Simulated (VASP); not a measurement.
Output of a VASP run:

OSZICAR:
```
       N       E                     dE             d eps       ncg     rms          rms(c)
DAV:   1     0.148934159123E+03    0.14893E+03   -0.92857E+03 26408   0.142E+03
DAV:   2    -0.147705684354E+02   -0.16370E+03   -0.15678E+03 30064   0.494E+02
DAV:   3    -0.237445698793E+02   -0.89740E+01   -0.85994E+01 38176   0.934E+01
DAV:   4    -0.242913246476E+02   -0.54675E+00   -0.54067E+00 40104   0.231E+01
DAV:   5    -0.243152291187E+02   -0.23904E-01   -0.23861E-01 40836   0.392E+00    0.131E+01
DAV:   6    -0.206755551660E+02    0.36397E+01   -0.19298E+01 40788   0.386E+01    0.393E+00
DAV:   7    -0.205495275201E+02    0.12603E+00   -0.77026E-01 37312   0.934E+00    0.233E+00
DAV:   8    -0.205466475115E+02    0.28800E-02   -0.11061E-01 39172   0.395E+00    0.663E-01
DAV:   9    -0.205446917506E+02    0.19558E-02   -0.14922E-02 37400   0.125E+00    0.314E-01
DAV:  10    -0.205450966618E+02   -0.40491E-03   -0.12104E-03 40972   0.447E-01    0.714E-02
DAV:  11    -0.205450611239E+02    0.35538E-04   -0.23452E-04 35968   0.115E-01    0.203E-02
DAV:  12    -0.205450616980E+02   -0.57405E-06   -0.15996E-05 41280   0.535E-02    0.526E-03
DAV:  13    -0.205450613659E+02    0.33203E-06   -0.42972E-07 22344   0.858E-03
   1 F= -.20545061E+02 E0= -.20545212E+02  d E =0.452654E-03
```

### OUTCAR
```
------------------------ aborting loop because EDIFF is reached ----------------------------------------
  FORCE on cell =-STRESS in cart. coord.  units (eV):
  Direction    XX          YY          ZZ          XY          YZ          ZX
  --------------------------------------------------------------------------------------
  Total        0.3504274      0.3504053      0.3504072     -0.0000010      0.0000110     -0.0000054
  in kB       25.1446737     25.1430945     25.1432276     -0.0000731      0.0007922     -0.0003858
  external PRESSURE =      25.1436653 kB  Pullay stress =       0.0000000 kB
  volume of cell :       22.33
      direct lattice vectors                 reciprocal lattice vectors
     0.000000000  2.235000000  2.235000000    -0.223713647  0.223713647  0.223713647
     2.235000000  0.000000000  2.235000000     0.223713647 -0.223713647  0.223713647
     2.235000000  2.235000000  0.000000000     0.223713647  0.223713647 -0.223713647
  FREE ENERGIE OF THE ION-ELECTRON SYSTEM (eV)
  ---------------------------------------------------
  free  energy   TOTEN  =       -20.5450613659 eV

  energy  without entropy=      -20.5455140195  energy(sigma->0) =      -20.54521225
```
(Selected blocks of OUTCAR.)

### POSCAR
```
NbC
1
    0.0000000000     2.2350000000     2.2350000000
    2.2350000000     0.0000000000     2.2350000000
    2.2350000000     2.2350000000     0.0000000000
Nb C
1 1
Direct
  0.0000000000   0.0000000000   0.0000000000
  0.5000000000   0.5000000000   0.5000000000
```

### Question
Write an INCAR and KPOINTS that could have produced this output.

### Answer
This is not unique; one that fits is the input of the run itself, PBE GGA, plane waves, VASP's PBE PAW potentials (set 64).

KPOINTS:
```
Automatic
0
G
 13 13 13
0 0 0
```

INCAR:
```
! general
SYSTEM  = NbC
PREC    = Accurate
ENCUT   = 520
LREAL   = .FALSE.
LASPH   = .TRUE.
ISYM    = 0

! electronic loop
EDIFF   = 1E-6
NELM    = 100
ALGO    = Normal
LMAXMIX = 4

! smearing
ISMEAR  = 1
SIGMA   = 0.1

! functional
GGA     = PE

! ions
ISIF    = 2

! output
LWAVE   = .FALSE.
LCHARG  = .FALSE.
```

POTCAR, in this order: Nb_sv C (PBE.64 set). Program: vasp_std.

The compound is NbC in the rock salt structure. The cell was not relaxed at this level. The run is one of a series of settings (ISYM = 0 against the base run), some of them coarse on purpose. The electron count is odd and the run is not spin-polarised, which forces a metal.
